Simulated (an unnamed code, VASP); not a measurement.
**One calculation of CaRu, two programs**

```xyz
4
Lattice="5.0703 0.0000 0.0000 0.0000 6.1320 0.0000 0.0307 0.0000 5.3302" Properties=species:S:1:pos:R:3 pbc="T T T"
Ca    0.0077    1.1160    1.3325
Ca    0.0230    5.0160    3.9976
Ru    2.5428    4.1697    1.3325
Ru    2.5582    1.9622    3.9976
```

Alike in both runs: task single point; functional PBE; k mesh 7 × 6 × 7; no spin polarisation.

```csv
,VASP,unnamed code
version,VASP 6.6.1,unnamed code
potentials or method,"VASP PAW PBE potentials, release 64 (Ca_sv, Ru_pv)",PAW plane waves
plane-wave cutoff (eV),520,420
occupations,"fermi-dirac, width 0.1 eV",fermi-dirac
valence electrons in the cell,48,52
```

|  | VASP | unnamed code | unnamed code less VASP |
| --- | --- | --- | --- |
| pressure (GPa) | -10.9 | -10.9 | +0.01 |
| largest component of the traceless stress (GPa) | 0.74 | 0.73 | -0.010 |
| rms of the force components (eV/Å) | 0.583 | 0.582 | -0.0002 |

Atom by atom the forces differ by 0.001 eV/Å (rms over components). The two sets of potentials don't hold the same shells in valence.

Caveats: forces of over 1 eV/Å show positions far from the minimum, so gaps and moduli don't describe the material at rest.
